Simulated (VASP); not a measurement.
Output of a VASP run:

### OSZICAR
```
       N       E                     dE             d eps       ncg     rms          rms(c)
DAV:   1     0.114787208802E+03    0.11479E+03   -0.86697E+03  5520   0.876E+02
DAV:   2    -0.667679019820E+01   -0.12146E+03   -0.11911E+03  7256   0.208E+02
DAV:   3    -0.129001199482E+02   -0.62233E+01   -0.62189E+01  7800   0.522E+01
DAV:   4    -0.130557409374E+02   -0.15562E+00   -0.15559E+00  9248   0.698E+00
DAV:   5    -0.130576721042E+02   -0.19312E-02   -0.19311E-02  7880   0.669E-01    0.129E+01
DAV:   6    -0.127550715561E+02    0.30260E+00   -0.79387E-01  7560   0.508E+00    0.845E+00
DAV:   7    -0.127667000404E+02   -0.11628E-01   -0.45949E-01  8808   0.410E+00    0.205E+00
DAV:   8    -0.127712556677E+02   -0.45556E-02   -0.64695E-02  6848   0.146E+00    0.308E-01
DAV:   9    -0.127727697479E+02   -0.15141E-02   -0.27817E-03  8072   0.317E-01    0.116E-01
DAV:  10    -0.127740515931E+02   -0.12818E-02   -0.11111E-03  6408   0.213E-01    0.307E-02
DAV:  11    -0.127741320466E+02   -0.80454E-04   -0.95797E-05  8472   0.562E-02    0.374E-02
DAV:  12    -0.127741435207E+02   -0.11474E-04   -0.14024E-05  6728   0.211E-02    0.119E-02
DAV:  13    -0.127741466324E+02   -0.31117E-05   -0.78888E-06  7512   0.153E-02    0.307E-03
DAV:  14    -0.127741465705E+02    0.61912E-07   -0.31465E-07  5432   0.399E-03
   1 F= -.12774147E+02 E0= -.12774147E+02  d E =-.241192E-12
```

File OUTCAR:
```
------------------------ aborting loop because EDIFF is reached ----------------------------------------
  FORCE on cell =-STRESS in cart. coord.  units (eV):
  Direction    XX          YY          ZZ          XY          YZ          ZX
  --------------------------------------------------------------------------------------
  Total        0.2533212      0.2872375      0.2631947     -0.1088787      0.0361435     -0.1988427
  in kB        4.7341590      5.3680002      4.9186786     -2.0347647      0.6754625     -3.7160463
  external PRESSURE =       5.0069459 kB  Pullay stress =       0.0000000 kB
  volume of cell :       85.73
      direct lattice vectors                 reciprocal lattice vectors
     0.000000000  3.499745000  3.499745000    -0.142867552  0.142867552  0.142867552
     3.499745000  0.000000000  3.499745000     0.142867552 -0.142867552  0.142867552
     3.499745000  3.499745000  0.000000000     0.142867552  0.142867552 -0.142867552
 POSITION                                       TOTAL-FORCE (eV/Angst)
 -----------------------------------------------------------------------------------
      0.01318      3.49912      3.49334        -0.055436      0.007860      0.033214
      5.24999      5.20843      5.23005        -0.007182      0.167754      0.078066
      1.73632      1.79168      1.77584         0.062618     -0.175614     -0.111280
 -----------------------------------------------------------------------------------
    total drift:                                0.000055      0.000079     -0.000028
  FREE ENERGIE OF THE ION-ELECTRON SYSTEM (eV)
  ---------------------------------------------------
  free  energy   TOTEN  =       -12.7741465705 eV

  energy  without entropy=      -12.7741465705  energy(sigma->0) =      -12.77414657
```
(Selected blocks of OUTCAR.)

**POSCAR**
```
SrCl2
1
    0.0000000000     3.4997450000     3.4997450000
    3.4997450000     0.0000000000     3.4997450000
    3.4997450000     3.4997450000     0.0000000000
Sr Cl
1 2
Direct
 -0.0028860000   0.0010570000   0.0027080000
  0.7412670000   0.7531420000   0.7469650000
  0.2616190000   0.2458020000   0.2503270000
```

Write an INCAR and KPOINTS that could have produced this output.

Several could match; the one computed here: the input of the run itself, PBE GGA, plane waves, VASP's PBE PAW potentials (set 64).

### INCAR
```
EDIFF  =  1E-6   # SCF stop (eV)
LCHARG  =  .FALSE.
SYSTEM  =  SrCl2
SIGMA  =  0.01   # width (eV)
PREC  =  Accurate
NELM  =  100
LMAXMIX  =  4   # l cut-off of mixed one-centre charges
GGA  =  PE
ISIF  =  2   # forces and stress, cell fixed
ISMEAR  =  -1   # Fermi-Dirac
LREAL  =  .FALSE.
LWAVE  =  .FALSE.
LASPH  =  .TRUE.   # aspherical one-centre terms
ALGO  =  Normal   # blocked Davidson
ENCUT  =  300   # plane-wave cut-off (eV)
```

KPOINTS:
```
Automatic mesh
0
Gamma
7 7 7
0 0 0
```

POTCAR, in this order: Sr_sv Cl (PBE.64 set). Program: vasp_std.

At this cut-off the stress carries a Pulay error, which pulls relaxed volumes low.

The structure comes from a computed database's SrCl2 entry; how it stands against other phases isn't given here. The cell was not relaxed at this level, atoms are displaced from their ideal sites.
